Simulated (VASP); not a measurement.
Output of a VASP run:

### OSZICAR
```
       N       E                     dE             d eps       ncg     rms          rms(c)
DAV:   1     0.195526098945E+03    0.19553E+03   -0.11644E+04  3120   0.169E+03
DAV:   2    -0.122874893562E+02   -0.20781E+03   -0.20045E+03  3510   0.552E+02
DAV:   3    -0.242806648548E+02   -0.11993E+02   -0.11510E+02  4385   0.114E+02
DAV:   4    -0.249920579680E+02   -0.71139E+00   -0.70561E+00  4693   0.276E+01
DAV:   5    -0.250185310711E+02   -0.26473E-01   -0.26461E-01  4605   0.405E+00    0.141E+01
DAV:   6    -0.218756536248E+02    0.31429E+01   -0.13691E+01  5138   0.395E+01    0.491E+00
DAV:   7    -0.217896500739E+02    0.86004E-01   -0.58799E-01  4162   0.921E+00    0.320E+00
DAV:   8    -0.217777165430E+02    0.11934E-01   -0.16112E-01  4245   0.418E+00    0.770E-01
DAV:   9    -0.217744174281E+02    0.32991E-02   -0.38022E-02  4381   0.197E+00    0.456E-01
DAV:  10    -0.217742557214E+02    0.16171E-03   -0.30255E-03  4381   0.762E-01    0.119E-01
DAV:  11    -0.217741900622E+02    0.65659E-04   -0.50027E-04  4111   0.234E-01    0.351E-02
DAV:  12    -0.217741896179E+02    0.44429E-06   -0.22371E-05  4497   0.674E-02    0.670E-03
DAV:  13    -0.217741895363E+02    0.81608E-07   -0.10047E-06  2566   0.123E-02
   1 F= -.18133610E+02 E0= -.18133618E+02  d E =-.181336E+02
```

File OUTCAR:
```
------------------------ aborting loop because EDIFF is reached ----------------------------------------
  FORCE on cell =-STRESS in cart. coord.  units (eV):
  Direction    XX          YY          ZZ          XY          YZ          ZX
  --------------------------------------------------------------------------------------
  Total        3.6015899      3.6015899      3.6015899      0.0000000      0.0000000      0.0000000
  in kB      296.7871042    296.7871042    296.7871042      0.0000000      0.0000000      0.0000000
  external PRESSURE =      -3.2128958 kB  Pullay stress =     300.0000000 kB
  volume of cell :       19.44
      direct lattice vectors                 reciprocal lattice vectors
     0.000000000  2.134240084  2.134240084    -0.234275424  0.234275424  0.234275424
     2.134240084  0.000000000  2.134240084     0.234275424 -0.234275424  0.234275424
     2.134240084  2.134240084  0.000000000     0.234275424  0.234275424 -0.234275424
  FREE ENERGIE OF THE ION-ELECTRON SYSTEM (eV)
  ---------------------------------------------------
  free  energy   TOTEN  =       -21.7741895363 eV

  energy  without entropy=      -21.7742117842  energy(sigma->0) =      -21.77419695
  enthalpy is  TOTEN    =       -18.1336103254 eV   P V=        3.6405792109

 reached required accuracy - stopping structural energy minimisation
```
(Selected blocks of OUTCAR.)

File POSCAR:
```
NbN
1
    0.0000000000     2.1342400838     2.1342400838
    2.1342400838    -0.0000000000     2.1342400838
    2.1342400838     2.1342400838    -0.0000000000
Nb N
1 1
Direct
  0.0000000000   0.0000000000   0.0000000000
  0.5000000000   0.5000000000   0.5000000000
```

**Question.** Write an INCAR and KPOINTS that could have produced this output.

**Answer.** This is not unique; one that fits is the input of the run itself, PBEsol GGA, plane waves, VASP's PBE PAW potentials (set 64).

### KPOINTS
```
kpoints
0
G
15 15 15
0 0 0
```

### INCAR
```
PSTRESS = 300   ! kbar
ISMEAR = 1   ! Methfessel-Paxton
ISIF = 3   ! ions, shape and volume
ALGO = Normal   ! blocked Davidson
EDIFFG = -0.02   ! ionic stop
SIGMA = 0.1   ! width (eV)
EDIFF = 1E-6   ! SCF stop (eV)
LASPH = .TRUE.   ! aspherical one-centre terms
NELM = 100   ! most electronic steps
ENCUT = 620
LMAXMIX = 4   ! l cut-off of mixed one-centre charges
NSW = 40
IBRION = 2   ! conjugate gradients
PREC = Accurate
LREAL = .FALSE.
SYSTEM = NbN
GGA = PS
LWAVE = .FALSE.
LCHARG = .FALSE.
```

POTCAR, in this order: Nb_sv N (PBE.64 set). Program: vasp_std.

The compound is NbN in the rock salt structure, the cubic δ form, which competes with hexagonal ones. It was relaxed first under an external pressure of 30 GPa. VASP warned that the highest band is occupied, so more bands are needed.
